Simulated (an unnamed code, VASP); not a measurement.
# SiC (wurtzite SiC, size series) in two plane-wave programs

Wanted: the spread between two codes on one cell, functional and k mesh. The cell is taken from a series of runs on this material, whose earlier steps may have relaxed, scaled, displaced or heated it; both programs get it as it stands.

Main program and level: unnamed code; plane waves, with VASP 6.6.1 beside it; PBE.

## 1. The starting structure

The cell holds 144 atoms: 72 Si and 72 C. Cell: a = 9.228 Å, b = 9.228 Å, c = 20.192 Å, α = 90.0°, β = 90.0°, γ = 120.0°. It derives from SiC (wurtzite), repeated 3×3×4. As first built, before any earlier steps moved the atoms or strained the cell (in the runner's words): wurtzite SiC (a = 3.076 A, c = 5.048 A), 3 x 3 x 4 conventional cells; ideal positions.

## 2. VASP: single point, PBE

With cell and atoms fixed, the geometry can't cause a difference; cores, projectors, grids and the points listed under the comparison can.

Lines of VASP's logs that name or quote its potential files are left out.

The input, INCAR:

```
SYSTEM = SiC
PREC = Accurate
ENCUT = 600
EDIFF = 1E-06
NELM = 120
ISMEAR = 0
SIGMA = 0.025
LREAL = Auto
ALGO = Normal
GGA = PE
NBANDS = 388
LORBIT = 11
LWAVE = .FALSE.
LCHARG = .FALSE.
ISIF = 2
LASPH = .TRUE.
GGA_COMPAT = .FALSE.
EFERMI = MIDGAP
```

The input, POSCAR:

```
SiC
1.0
    9.2280000000      0.0000000000      0.0000000000
   -4.6140000000      7.9916800000      0.0000000000
    0.0000000000      0.0000000000     20.1920000000
Si C
72 72
Direct
    0.0000000000      0.0000000000      0.0002700000
    0.1111100000      0.2222200000      0.1252700000
    0.0000000000      0.0000000000      0.2502700000
    0.1111100000      0.2222200000      0.3752700000
    0.0000000000      0.0000000000      0.5002700000
    0.1111100000      0.2222200000      0.6252700000
    0.0000000000      0.0000000000      0.7502700000
    0.1111100000      0.2222200000      0.8752700000
    0.0000000000      0.3333300000      0.0002700000
    0.1111100000      0.5555600000      0.1252700000
    0.0000000000      0.3333300000      0.2502700000
    0.1111100000      0.5555600000      0.3752700000
    0.0000000000      0.3333300000      0.5002700000
    0.1111100000      0.5555600000      0.6252700000
    0.0000000000      0.3333300000      0.7502700000
    0.1111100000      0.5555600000      0.8752700000
    0.0000000000      0.6666700000      0.0002700000
    0.1111100000      0.8888900000      0.1252700000
    0.0000000000      0.6666700000      0.2502700000
    0.1111100000      0.8888900000      0.3752700000
    0.0000000000      0.6666700000      0.5002700000
    0.1111100000      0.8888900000      0.6252700000
    0.0000000000      0.6666700000      0.7502700000
    0.1111100000      0.8888900000      0.8752700000
    0.3333300000      0.0000000000      0.0002700000
    0.4444400000      0.2222200000      0.1252700000
    0.3333300000      0.0000000000      0.2502700000
    0.4444400000      0.2222200000      0.3752700000
    0.3333300000      0.0000000000      0.5002700000
    0.4444400000      0.2222200000      0.6252700000
[... 108 atom lines left out ...]
    0.7777800000      0.8888900000      0.2809800000
    0.6666700000      0.6666700000      0.4059800000
    0.7777800000      0.8888900000      0.5309800000
    0.6666700000      0.6666700000      0.6559800000
    0.7777800000      0.8888900000      0.7809800000
    0.6666700000      0.6666700000      0.9059800000
```

The input, KPOINTS:

```
Automatic mesh
0
Gamma
1 1 1
0 0 0
```

Potentials, in the order of the species: Si and C (PBE family, release 64).

Started as:

```
export OMP_NUM_THREADS=3
mpirun -np 1 vasp_gam
```

The log of the run:

```text
[banner, memory and clock lines left out]
running    1 mpi-ranks, on    1 nodes
[...]
Offloading initialized ...    1 GPUs detected
[...]
LDA part: xc-table for (Slater+PW92), standard interpolation
 POSCAR, INCAR and KPOINTS ok, starting setup
[...]
entering main loop
       N       E                     dE             d eps       ncg     rms          rms(c)
DAV:   1     0.367044027508E+04    0.36704E+04   -0.33038E+05   776   0.161E+03
DAV:   2    -0.786485969159E+03   -0.44569E+04   -0.41609E+04   980   0.298E+02
DAV:   3    -0.119685904266E+04   -0.41037E+03   -0.40557E+03   944   0.847E+01
DAV:   4    -0.120760965563E+04   -0.10751E+02   -0.10703E+02   912   0.149E+01
[...]
DAV:  13    -0.106494765832E+04   -0.22303E-04   -0.18904E-05   896   0.670E-03    0.130E-02
DAV:  14    -0.106494765960E+04   -0.12789E-05   -0.68088E-07   624   0.142E-03    0.389E-03
DAV:  15    -0.106494766041E+04   -0.81423E-06   -0.56890E-07   560   0.125E-03
   1 F= -.10649477E+04 E0= -.10649477E+04  d E =0.000000E+00
```

OUTCAR, selected parts (step 2):

```text
  FREE ENERGIE OF THE ION-ELECTRON SYSTEM (eV)
  ---------------------------------------------------
  free  energy   TOTEN  =     -1064.9476604144 eV

  energy  without entropy=    -1064.9476604144  energy(sigma->0) =    -1064.94766041
```

The run ends at a pressure of 3.99 GPa, with forces up to 0.0080 eV/Å.

## 3. The unnamed code: single point, PBE

The unnamed code runs on its default PAW (the set named soft_2) files.

The same cell, functional, mesh and smearing now go to the unnamed code, which takes its cutoff from its data sets.

The input, input.yaml:

```yaml
crystal:
  lattice:
    - [9.228, 0.0, 0.0]
    - [-4.614, 7.99168, 0.0]
    - [0.0, 0.0, 20.192]
  atoms:
    - { symbol: Si, position: [1.0, 1.0, 0.00027] }
    - { symbol: C, position: [0.11111, 0.22222, 0.03098] }
    - { symbol: Si, position: [0.11111, 0.22222, 0.12527] }
    - { symbol: C, position: [1.0, 1.0, 0.15598] }
    - { symbol: Si, position: [1.0, 1.0, 0.25027] }
    - { symbol: C, position: [0.11111, 0.22222, 0.28098] }
    - { symbol: Si, position: [0.11111, 0.22222, 0.37527] }
    - { symbol: C, position: [1.0, 1.0, 0.40598] }
    - { symbol: Si, position: [1.0, 1.0, 0.50027] }
    - { symbol: C, position: [0.11111, 0.22222, 0.53098] }
    - { symbol: Si, position: [0.11111, 0.22222, 0.62527] }
    - { symbol: C, position: [1.0, 1.0, 0.65598] }
    - { symbol: Si, position: [1.0, 1.0, 0.75027] }
    - { symbol: C, position: [0.11111, 0.22222, 0.78098] }
    - { symbol: Si, position: [0.11111, 0.22222, 0.87527] }
    - { symbol: C, position: [1.0, 1.0, 0.90598] }
    - { symbol: Si, position: [1.0, 0.33333, 0.00027] }
    - { symbol: C, position: [0.11111, 0.55556, 0.03098] }
    - { symbol: Si, position: [0.11111, 0.55556, 0.12527] }
    - { symbol: C, position: [1.0, 0.33333, 0.15598] }
    - { symbol: Si, position: [1.0, 0.33333, 0.25027] }
    - { symbol: C, position: [0.11111, 0.55556, 0.28098] }
    - { symbol: Si, position: [0.11111, 0.55556, 0.37527] }
    - { symbol: C, position: [1.0, 0.33333, 0.40598] }
    - { symbol: Si, position: [1.0, 0.33333, 0.50027] }
    - { symbol: C, position: [0.11111, 0.55556, 0.53098] }
    - { symbol: Si, position: [0.11111, 0.55556, 0.62527] }
    - { symbol: C, position: [1.0, 0.33333, 0.65598] }
    - { symbol: Si, position: [1.0, 0.33333, 0.75027] }
    - { symbol: C, position: [0.11111, 0.55556, 0.78098] }
[... 108 atom lines left out ...]
    - { symbol: Si, position: [0.77778, 0.88889, 0.62527] }
    - { symbol: C, position: [0.66667, 0.66667, 0.65598] }
    - { symbol: Si, position: [0.66667, 0.66667, 0.75027] }
    - { symbol: C, position: [0.77778, 0.88889, 0.78098] }
    - { symbol: Si, position: [0.77778, 0.88889, 0.87527] }
    - { symbol: C, position: [0.66667, 0.66667, 0.90598] }
kpoints:
  mp_grid: { grid: [1, 1, 1] }
hamiltonian:
  xc: pbe
scf:
  occupations: { method: gaussian, width: 0.025 }
output:
  forces: true
  stress: true
  populations: true
  dos:
    method: { smearing: { sigma: 0.1 } }
    de: 0.1
    projected: { site_lists: { C: [C], Si: [Si] } }
  eigenvalues: true
  write_density: true
  write_potential: true
  volumetric_format: npy
  elf: true
```

Started as:

```
dft run input.yaml --threads 4 --pin off --max-ram 8192MiB --backend cpu --events-out ev --progress --plain --runs-dir out
```

The log of the run:

```text
Warning: the atoms were moved onto the symmetric positions of the space group found under crystal.symmetry.tolerance 1.0e-5 (fractional; no operation is sought that the atoms, as they stand in a round, miss by more than twice it, and no atom is moved by as much as it), and the run uses the moved positions. Before a round's move an operation carried an atom to 1.08e-4 Å from where it should land, the largest such dist [...]
[...]
atom 124  C     -0.00000000    -0.00000000    -0.00509836
  atom 125  Si     0.00000000     0.00000000     0.00510189
  atom 126  C      0.00000000    -0.00000000    -0.00509836
  atom 127  Si     0.00000000     0.00000000     0.00510189
  atom 128  C     -0.00000000    -0.00000000    -0.00509836
  atom 129  Si     0.00000000     0.00000000     0.00510189
  atom 130  C     -0.00000000    -0.00000000    -0.00509836
  atom 131  Si    -0.00000000     0.00000000     0.00510189
  atom 132  C     -0.00000000    -0.00000000    -0.00509836
  atom 133  Si     0.00000000     0.00000000     0.00510189
  atom 134  C     -0.00000000    -0.00000000    -0.00509836
  atom 135  Si     0.00000000     0.00000000     0.00510189
  atom 136  C     -0.00000000    -0.00000000    -0.00509836
  atom 137  Si     0.00000000     0.00000000     0.00510189
  atom 138  C     -0.00000000    -0.00000000    -0.00509836
  atom 139  Si    -0.00000000     0.00000000     0.00510189
  atom 140  C     -0.00000000    -0.00000000    -0.00509836
  atom 141  Si     0.00000000     0.00000000     0.00510189
  atom 142  C     -0.00000000    -0.00000000    -0.00509836
  atom 143  Si    -0.00000000     0.00000000     0.00510189
  atom 144  C     -0.00000000    -0.00000000    -0.00509836
  max |Σ_I F_I| component: 2.55e-4 eV/Å
--- Stress (GPa, compression-positive) ---
        6.129278      -0.000000       0.000000
        0.000000       6.129278       0.000000
        0.000000       0.000000       0.363367
  P = ⅓ Tr σ = 4.2073 GPa (42.073 kbar)
--- Band table (eV) ---
  k-point 0: bands = ["-5.8874", "-5.5824", "-5.5824", "-4.6904", "-4.6904", "-4.0332", "-4.0332", "-4.0332", "-4.0332", "-4.0332", "-4.0332", "-3.7455", "-3.7455", "-3.7455", "-3.7455", "-3.7455", "-3.7455", "-3.7455", "-3.7455", "-3.7455", "-3.7455", "-3.7455", "-3.7455", "-3.3337", "-3.3337", "-2.9166", "-2.9166", "-2.9166", "-2.9166", "-2.9166", "-2.9166", "-2.9166", "-2.9166", "-2.9166", "-2.9166", "-2.9166", "- [...]
--- Löwdin populations: 144 sites ---
  site symbol       q [e]
     0     Si      2.9017
     1      C      5.0180
     2     Si      2.9017
     3      C      5.0180
     4     Si      2.9017
     5      C      5.0180
     6     Si      2.9017
     7      C      5.0180
     8     Si      2.9017
     9      C      5.0180
    10     Si      2.9017
    11      C      5.0180
    12     Si      2.9017
    13      C      5.0180
    14     Si      2.9017
    15      C      5.0180
    16     Si      2.9017
    17      C      5.0180
    18     Si      2.9017
    19      C      5.0180
    20     Si      2.9017
    21      C      5.0180
    22     Si      2.9017
    23      C      5.0180
[...]
136     Si      2.9017
   137      C      5.0180
   138     Si      2.9017
   139      C      5.0180
   140     Si      2.9017
   141      C      5.0180
   142     Si      2.9017
   143      C      5.0180
  spilling = 0.010047 (of n_electrons = 576.000000)
```

The job ended after 23 s (4 threads of Arm Neoverse V2, shared host; peak memory 1.9 GiB).

## 4. Differences

Known differences besides the potentials themselves: the unnamed code takes its cutoff from its data sets, VASP runs at 600 eV. Total energies have different zeros and are not compared.

The two programs side by side:

```csv
quantity,unnamed code,VASP,difference
pressure (GPa),4.21,3.99,+0.21
gap on the k mesh (eV),2.253,2.250,+0.003
```

The largest component of a force difference here is 3 meV/Å. A gap on the mesh is an upper bound, since the band edges may lie between its points.

## 5. Outcome

| Quantity | Value |
| --- | --- |
| difference in gap on the k mesh (single point, PBE) | 0.0029 eV |

**Reading.** The difference in gap on the k mesh is 0.0029 eV (single point, PBE), within the 0.08 eV picked in this series as the mark of a large difference. How closely two codes agree says nothing of how well the functional describes the real material.

[Lines on the potential files, build, host, timing and source positions are cut from VASP's logs without a mark.]

[Logs are printed without paths, hosts, clocks, repeated set-up lines and the standing remarks that a program may print on its own settings, such as how far it seeks lower states.]

[Hosts, paths, dates, database ids (printed as entryN), source tags and the programs' standing remarks are cut or masked in the printed files.]

[VASP runs that did not converge can be left out without a line of their own.]
